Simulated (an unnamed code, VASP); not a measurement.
# Al20Ga7: VASP beside the unnamed code, part 2 of 3

Wanted: the spread between two codes on one cell, functional and k mesh. Of the first pair: The structure shown is the start of the unnamed-code relaxation below; VASP solves that cell, so the two are compared at the walk's first step.

VASP 6.6.1 and the unnamed code.

So far: Set-up; the unnamed code: relaxation, PBEsol.

## 3. VASP: single point, PBEsol, start cell, pair 1

Level of this step: PBEsol; plane waves and PAW (Al, Ga_d) (VASP).

The same cell, functional, mesh and smearing now go to VASP, with its own data sets.

Lines of VASP's logs that name or quote its potential files are left out.

Contents of INCAR:

```
SYSTEM = Al20Ga7
PREC = Accurate
ENCUT = 400
EDIFF = 1E-06
NELM = 120
ISMEAR = -1
SIGMA = 0.08
LREAL = .FALSE.
ALGO = Normal
GGA = PS
NBANDS = 96
LORBIT = 11
LWAVE = .FALSE.
LCHARG = .FALSE.
ISIF = 2
LASPH = .TRUE.
GGA_COMPAT = .FALSE.
KPAR = 4
```

Contents of POSCAR:

```
Al20Ga7
1.0
    0.0000000000      6.1746910000      6.1746910000
    6.1746910000      0.0000000000      6.1746910000
    6.1746910000      6.1746910000      0.0000000000
Al Ga
20 7
Direct
    0.0000000000      0.0000000000      0.0000000000
    0.0000000000      0.0000000000      0.6666667207
    0.0000000000      0.3333332793      0.0000000000
    0.9999999190      0.3333333603      0.3333333603
    0.0000000000      0.3333332793      0.6666667207
    0.0000000000      0.6666667207      0.0000000000
    0.3333332793      0.0000000000      0.0000000000
    0.3333333603      0.9999999190      0.3333333603
    0.3333332793      0.0000000000      0.6666667207
    0.3333333603      0.3333333603      0.9999999190
    0.3333333603      0.3333333603      0.6666666397
    0.3333333603      0.6666666397      0.3333333603
    0.3333333603      0.6666666397      0.6666666397
    0.6666667207      0.0000000000      0.0000000000
    0.6666666397      0.0000000810      0.6666666397
    0.6666667207      0.3333332793      0.0000000000
    0.6666666397      0.3333333603      0.3333333603
    0.6666666397      0.3333333603      0.6666666397
    0.6666666397      0.6666666397      0.3333333603
    0.6666666397      0.6666666397      0.6666666397
    0.0000000000      0.0000000000      0.3333332793
    0.0000000000      0.6666667207      0.3333332793
    0.0000000810      0.6666666397      0.6666666397
    0.3333333603      0.3333333603      0.3333333603
    0.3333332793      0.6666667207      0.0000000000
    0.6666667207      0.0000000000      0.3333332793
    0.6666666397      0.6666666397      0.0000000810
```

Contents of KPOINTS:

```
Automatic mesh
0
Gamma
4 4 4
0 0 0
```

Potentials, in the order of the species: Al and Ga_d (PBE family, release 64).

Run with:

```console
$ mpirun -np 4 vasp_std
```

Numbers of over 12 decimals in the logs are rounded to 6 here.

The program printed:

```text
[banner, memory and clock lines left out]
running    4 mpi-ranks, on    1 nodes
 distrk:  each k-point on    1 cores,    4 groups
 distr:  one band on    1 cores,    1 groups

 POSCAR found type information on POSCAR AlGa
 POSCAR found :  2 types and      27 ions
|                                                                             |
|               ----> ADVICE to this user running VASP <----                  |
|                                                                             |
|     You have a (more or less) 'large supercell' and for larger cells it     |
|     might be more efficient to use real-space projection operators.         |
|     Therefore, try LREAL= Auto in the INCAR file.                           |
|     Mind: For very accurate calculation, you might also keep the            |
|     reciprocal projection scheme (i.e. LREAL=.FALSE.).                      |
|                                                                             |

|                                                                             |
|               ----> ADVICE to this user running VASP <----                  |
|                                                                             |
|     You enforced a specific xc type in the INCAR file but a different       |
|     [... a line on the potential file left out ...]
|     I HOPE YOU KNOW WHAT YOU ARE DOING!                                     |
|                                                                             |

 LDA part: xc-table for (Slater+PW92), standard interpolation
 POSCAR, INCAR and KPOINTS ok, starting setup
 FFT: planning ... GRIDC
 FFT: planning ... GRID_SOFT
 FFT: planning ... GRID
 WAVECAR not read
 entering main loop
       N       E                     dE             d eps       ncg     rms          rms(c)
DAV:   1     0.104328268723E+04    0.10433E+04   -0.50466E+04  7008   0.159E+03
DAV:   2     0.721981926581E+02   -0.97108E+03   -0.93469E+03  7840   0.452E+02
DAV:   3    -0.907022656779E+02   -0.16290E+03   -0.15246E+03  7784   0.145E+02
DAV:   4    -0.105303136040E+03   -0.14601E+02   -0.13810E+02  9104   0.402E+01
DAV:   5    -0.105871522572E+03   -0.56839E+00   -0.56289E+00  9856   0.874E+00    0.652E+00
DAV:   6    -0.105139196485E+03    0.73233E+00   -0.13696E+00 10248   0.819E+00    0.369E+00
DAV:   7    -0.104886542894E+03    0.25265E+00   -0.28821E-01  8616   0.391E+00    0.106E+00
DAV:   8    -0.104849655324E+03    0.36888E-01   -0.52244E-02  8192   0.275E+00    0.431E-01
DAV:   9    -0.104847415692E+03    0.22396E-02   -0.10316E-02  8752   0.130E+00    0.237E-01
DAV:  10    -0.104847566870E+03   -0.15118E-03   -0.51802E-03 10712   0.751E-01    0.108E-01
DAV:  11    -0.104847647306E+03   -0.80436E-04   -0.14850E-03  8352   0.514E-01    0.292E-02
DAV:  12    -0.104847641770E+03    0.55367E-05   -0.57595E-04  8680   0.345E-01    0.163E-02
DAV:  13    -0.104847678912E+03   -0.37142E-04   -0.41437E-04  9400   0.126E-01    0.958E-03
DAV:  14    -0.104847685547E+03   -0.66346E-05   -0.81268E-05  7784   0.546E-02    0.293E-03
DAV:  15    -0.104847684945E+03    0.60129E-06   -0.55574E-06  5880   0.256E-02
   1 F= -.10484768E+03 E0= -.10474543E+03  d E =-.204505E+00
```

From OUTCAR (step 3):

```text
ion  position               nearest neighbor table
   1  0.000  0.000  0.000-   2 2.91   3 2.91   5 2.91   6 2.91   7 2.91   9 2.91  14 2.91  16 2.91
                            21 2.91  22 2.91  25 2.91  26 2.91
   2  0.000  0.000  0.667-   1 2.91   5 2.91   6 2.91   9 2.91  14 2.91  13 2.91  15 2.91  18 2.91
                            23 2.91   4 2.91   8 2.91  21 2.91
   3  0.000  0.333  0.000-   1 2.91   5 2.91   7 2.91  16 2.91  21 2.91  11 2.91   4 2.91  17 2.91
                            10 2.91  23 2.91  27 2.91   6 2.91
   4  1.000  0.333  0.333-  17 2.91  18 2.91  19 2.91   3 2.91  21 2.91   2 2.91   6 2.91   5 2.91
                            22 2.91  10 2.91   8 2.91  24 2.91
   5  0.000  0.333  0.667-   1 2.91   2 2.91   3 2.91   9 2.91  16 2.91  11 2.91  18 2.91  20 2.91
                            24 2.91  23 2.91   4 2.91  22 2.91
   6  0.000  0.667  0.000-   1 2.91   2 2.91  14 2.91  22 2.91  25 2.91  13 2.91  23 2.91  19 2.91
                            27 2.91  10 2.91   4 2.91   3 2.91
   7  0.333  0.000  0.000-   1 2.91   3 2.91   9 2.91  21 2.91  25 2.91  11 2.91  12 2.91   8 2.91
                            10 2.91  15 2.91  27 2.91  14 2.91
   8  0.333  1.000  0.333-  12 2.91  13 2.91  19 2.91   7 2.91  21 2.91   2 2.91  14 2.91   9 2.91
                            26 2.91   4 2.91  24 2.91  10 2.91
   9  0.333  0.000  0.667-   1 2.91   2 2.91   5 2.91   7 2.91  25 2.91  13 2.91  11 2.91  24 2.91
                            20 2.91  15 2.91   8 2.91  26 2.91
  10  0.333  0.333  1.000-  11 2.91  13 2.91  18 2.91   7 2.91   3 2.91  14 2.91   6 2.91  16 2.91
                            25 2.91   4 2.91  24 2.91   8 2.91
  11  0.333  0.333  0.667-  10 2.91  15 2.91  23 2.91  12 2.91  17 2.91  18 2.91  13 2.91  24 2.91
                             3 2.91   5 2.91   7 2.91   9 2.91
  12  0.333  0.667  0.333-   8 2.91  23 2.91  27 2.91  17 2.91  19 2.91  11 2.91  24 2.91  13 2.91
                             7 2.91  21 2.91  25 2.91  22 2.91
  13  0.333  0.667  0.667-  23 2.91  10 2.91   8 2.91  12 2.91  18 2.91  19 2.91  20 2.91  11 2.91
                             2 2.91   9 2.91   6 2.91  25 2.91
  14  0.667  0.000  0.000-   1 2.91   2 2.91   6 2.91  16 2.91  26 2.91  18 2.91  19 2.91  15 2.91
                            27 2.91   8 2.91  10 2.91   7 2.91
  15  0.667  0.000  0.667-  18 2.91  17 2.91  11 2.91   2 2.91  14 2.91   7 2.91  21 2.91   9 2.91
                            26 2.91  23 2.91  20 2.91  27 2.91
  16  0.667  0.333  0.000-   1 2.91   3 2.91   5 2.91  14 2.91  26 2.91  18 2.91  17 2.91  24 2.91
                            20 2.91  10 2.91  27 2.91  25 2.91
  17  0.667  0.333  0.333-   4 2.91  15 2.91  27 2.91  11 2.91  18 2.91  19 2.91  24 2.91  12 2.91
                            21 2.91   3 2.91  26 2.91  16 2.91
  18  0.667  0.333  0.667-  15 2.91  10 2.91   4 2.91  13 2.91  11 2.91  17 2.91  19 2.91  20 2.91
                            16 2.91   2 2.91  14 2.91   5 2.91
  19  0.667  0.667  0.333-  27 2.91   8 2.91   4 2.91  13 2.91  17 2.91  18 2.91  20 2.91  12 2.91
                             6 2.91  22 2.91  26 2.91  14 2.91
  20  0.667  0.667  0.667-  13 2.91  18 2.91  19 2.91  16 2.91   9 2.91   5 2.91  22 2.91  25 2.91
                            26 2.91  15 2.91  23 2.91  27 2.91
  21  0.000  0.000  0.333-   1 2.91   3 2.91   7 2.91  22 2.91  26 2.91  12 2.91  17 2.91   4 2.91
                             8 2.91  23 2.91  15 2.91   2 2.91
  22  0.000  0.667  0.333-   1 2.91   6 2.91  21 2.91  25 2.91  26 2.91  19 2.91  12 2.91  20 2.91
                            24 2.91  23 2.91   4 2.91   5 2.91
  23  0.000  0.667  0.667-  13 2.91  12 2.91  11 2.91   6 2.91   2 2.91   3 2.91  21 2.91   5 2.91
                            22 2.91  15 2.91  20 2.91  27 2.91
  24  0.333  0.333  0.333-  11 2.91  12 2.91  17 2.91   9 2.91  16 2.91   5 2.91  22 2.91  25 2.91
                            26 2.91   4 2.91  10 2.91   8 2.91
  25  0.333  0.667  0.000-   1 2.91   6 2.91   7 2.91   9 2.91  22 2.91  13 2.91  12 2.91  20 2.91
                            24 2.91  10 2.91  27 2.91  16 2.91
  26  0.667  0.000  0.333-   1 2.91  14 2.91  16 2.91  21 2.91  22 2.91  17 2.91  19 2.91  20 2.91
                            24 2.91  15 2.91   8 2.91   9 2.91
  27  0.667  0.667  0.000-  19 2.91  17 2.91  12 2.91   6 2.91  14 2.91   3 2.91   7 2.91  16 2.91
                            25 2.91  20 2.91  23 2.91  15 2.91

  LATTYP: Found a face centered cubic cell.
 ALAT       =    12.3493820000

 Subroutine GETGRP returns: Found  1 space group operations
 (whereof  1 operations were pure point group operations)

The static configuration has the point symmetry C_1 .

 Found     36 irreducible k-points:

   k-points           NKPTS =     36   k-points in BZ     NKDIM =     36   number of bands    NBANDS=     96

   dimension x,y,z NGX =    60 NGY =   60 NGZ =   60
   dimension x,y,z NGXF=   120 NGYF=  120 NGZF=  120

[...]
k-points in reciprocal lattice and weights: Automatic mesh
   0.00000000  0.00000000  0.00000000       0.016
   0.25000000  0.00000000  0.00000000       0.031
   0.00000000  0.25000000  0.00000000       0.031
   0.00000000  0.00000000  0.25000000       0.031
   0.25000000  0.25000000  0.25000000       0.031
   0.50000000  0.00000000  0.00000000       0.016
   0.00000000  0.50000000  0.00000000       0.016
   0.00000000  0.00000000  0.50000000       0.016
   0.50000000  0.50000000  0.50000000       0.016
[...]
0.25000000 -0.25000000  0.50000000       0.031
   0.50000000  0.25000000 -0.25000000       0.031

 average (electrostatic) potential at core
       1 -73.3468       2 -73.3073       3 -73.3271       4 -73.3174       5 -73.3304
       6 -73.3291       7 -73.3262       8 -73.3213       9 -73.3257      10 -73.2999
      11 -73.3117      12 -73.3735      13 -73.3097      14 -73.3002      15 -73.3290
      16 -73.3371      17 -73.3354      18 -73.2874      19 -73.3270      20 -73.3477
      21 -63.0360      22 -63.0358      23 -63.0360      24 -63.0391      25 -63.0355
      26 -63.0355      27 -63.0313

 E-fermi :   6.9951

 k-point     1 :       0.0000    0.0000    0.0000
  band No.  band energies     occupation
    ...
     75       6.6190      1.98201
     76       6.7167      1.94028
     77       6.7971      1.84471
     78       6.9924      1.01729
     79       7.0316      0.77601
     80       7.1482      0.25735
     81       7.3280      0.03070
     82       7.4628      0.00576
     83       7.5141      0.00304
     84       7.5467      0.00202
    ...

 k-point     2 :       0.2500    0.0000    0.0000
  band No.  band energies     occupation
    ...
     74       6.3438      1.99942
     75       6.3729      1.99916
     76       6.7535      1.90692
     77       6.8629      1.67843
     78       6.9171      1.45242
     79       7.3187      0.03443
     80       7.4752      0.00494
     81       7.5798      0.00134
     82       8.2538      0.00000
     83       8.2957      0.00000
    ...

 k-point     3 :       0.0000    0.2500    0.0000
  band No.  band energies     occupation
    ...
     74       6.3271      1.99953
     75       6.3771      1.99912
     76       6.7900      1.85711
     77       6.7999      1.83971
     78       6.9488      1.28161
     79       7.3699      0.01831
     80       7.3964      0.01317
     81       7.6375      0.00065
     82       8.0555      0.00000
     83       8.3275      0.00000
    ...

  Total      -12.3118469    -12.1532243    -12.1198038     -0.1594735     -0.0777231     -0.1192911
  in kB      -41.8946055    -41.3548463    -41.2411238     -0.5426546     -0.2644754     -0.4059222
  external PRESSURE =     -41.4968585 kB  Pullay stress =       0.0000000 kB

  energy-cutoff  :      400.00
  volume of cell :      470.84
      direct lattice vectors                 reciprocal lattice vectors
     0.000000000  6.174691000  6.174691000    -0.080975712  0.080975712  0.080975712
     6.174691000  0.000000000  6.174691000     0.080975712 -0.080975712  0.080975712
     6.174691000  6.174691000  0.000000000     0.080975712  0.080975712 -0.080975712

 POSITION                                       TOTAL-FORCE (eV/Angst)
 -----------------------------------------------------------------------------------
      0.00000      0.00000      0.00000        -0.022862     -0.085840      0.041866
      4.11646      4.11646      0.00000         0.060791      0.039711      0.026829
      2.05823      0.00000      2.05823        -0.025648      0.027400     -0.013398
      4.11646      8.23292      8.23292        -0.011013     -0.044884     -0.007441
      6.17469      4.11646      2.05823         0.016086      0.030938     -0.090719
      4.11646      0.00000      4.11646         0.011759      0.012017      0.000219
      0.00000      2.05823      2.05823         0.025252     -0.024439      0.058986
      8.23292      4.11646      8.23292        -0.047836     -0.007992     -0.033564
      4.11646      6.17469      2.05823         0.029176      0.023482     -0.017213
      8.23292      8.23292      4.11646        -0.049844     -0.034055     -0.040214
      6.17469      6.17469      4.11646        -0.013374      0.067364     -0.003360
      6.17469      4.11646      6.17469         0.028098      0.055493      0.038280
      8.23292      6.17469      6.17469        -0.027031     -0.009688      0.039732
      0.00000      4.11646      4.11646        -0.004814     -0.022687      0.031083
      4.11646      8.23292      4.11646         0.065887     -0.031961     -0.015281
      2.05823      4.11646      6.17469        -0.079094      0.011679      0.034289
      4.11646      6.17469      6.17469         0.043582      0.021093      0.012870
      6.17469      8.23292      6.17469         0.000152      0.003872      0.002694
      6.17469      6.17469      8.23292        -0.002707     -0.007812     -0.047071
      8.23292      8.23292      8.23292        -0.004874     -0.012117     -0.027784
      2.05823      2.05823      0.00000         0.040326      0.008472      0.168871
      6.17469      2.05823      4.11646        -0.065974     -0.055724     -0.103791
      8.23292      4.11646      4.11646        -0.002750      0.085989     -0.000419
      4.11646      4.11646      4.11646         0.008791      0.049130     -0.033275
      4.11646      2.05823      6.17469        -0.039656     -0.118702      0.041645
      2.05823      6.17469      4.11646         0.012536     -0.033224     -0.054343
      4.11646      4.11646      8.23292         0.055042      0.052485     -0.009492
 -----------------------------------------------------------------------------------
    total drift:                               -0.000048      0.000052     -0.000094

  FREE ENERGIE OF THE ION-ELECTRON SYSTEM (eV)
  ---------------------------------------------------
  free  energy   TOTEN  =      -104.8476849453 eV

  energy  without entropy=     -104.6431794611  energy(sigma->0) =     -104.74543220

 total charge
# of ion       s       p       d       tot
------------------------------------------
    1        0.441   0.307   0.000   0.748
    2        0.436   0.313   0.000   0.749
    3        0.438   0.310   0.000   0.749
    4        0.438   0.311   0.000   0.749
    5        0.439   0.309   0.000   0.748
    6        0.438   0.311   0.000   0.749
    7        0.439   0.310   0.000   0.748
    8        0.437   0.312   0.000   0.749
    9        0.439   0.310   0.000   0.749
   10        0.435   0.314   0.000   0.749
   11        0.437   0.312   0.000   0.749
   12        0.442   0.304   0.000   0.746
   13        0.437   0.312   0.000   0.749
   14        0.436   0.313   0.000   0.750
   15        0.437   0.311   0.000   0.748
   16        0.438   0.310   0.000   0.748
   17        0.440   0.308   0.000   0.748
   18        0.434   0.315   0.000   0.749
   19        0.441   0.308   0.000   0.749
   20        0.441   0.307   0.000   0.748
   21        0.984   0.647   9.973  11.605
   22        0.990   0.638   9.971  11.600
   23        0.981   0.651   9.973  11.605
   24        0.980   0.652   9.973  11.605
   25        0.984   0.648   9.973  11.605
   26        0.983   0.649   9.973  11.605
   27        0.982   0.652   9.974  11.608
--------------------------------------------------
tot         15.647  10.745  69.812  96.203

[... 3 further parts left out ...]
```

This run has no spin polarisation. Its electron count is odd, so without a moment it is a metal by construction.

## 4. Comparison

Known differences besides the potentials themselves: the cutoff is 420 eV in the unnamed code and 400 eV in VASP; the unnamed code makes its cores anew for this functional, VASP keeps those of its PBE data sets. Total energies have different zeros and are not compared.

Forces on 7 of the 27 atoms, those with the largest forces and the largest differences (eV/Å; atoms numbered as in POSCAR):

| atom | unnamed code x, y, z | VASP x, y, z |
| --- | --- | --- |
| Al1 | -0.023, -0.087, 0.043 | -0.023, -0.086, 0.042 |
| Al5 | 0.016, 0.031, -0.092 | 0.016, 0.031, -0.091 |
| Al16 | -0.080, 0.012, 0.035 | -0.079, 0.012, 0.034 |
| Ga21 | 0.039, 0.008, 0.166 | 0.040, 0.008, 0.169 |
| Ga22 | -0.065, -0.055, -0.102 | -0.066, -0.056, -0.104 |
| Ga23 | -0.003, 0.084, 0.000 | -0.003, 0.086, 0.000 |
| Ga25 | -0.039, -0.117, 0.041 | -0.040, -0.119, 0.042 |

The forces differ by 0.8 meV/Å r.m.s., which is 1.7 % of the r.m.s. force of 0.045 eV/Å (both taken over all components).

[end of part 2 of 3]

[Lines on the potential files, build, host, timing and source positions are cut from VASP's logs without a mark.]

[Logs are printed without paths, hosts, clocks, repeated set-up lines and the standing remarks that a program may print on its own settings, such as how far it seeks lower states.]

[Hosts, paths, dates, database ids (printed as entryN), source tags and the programs' standing remarks are cut or masked in the printed files.]

[VASP runs that did not converge can be left out without a line of their own.]
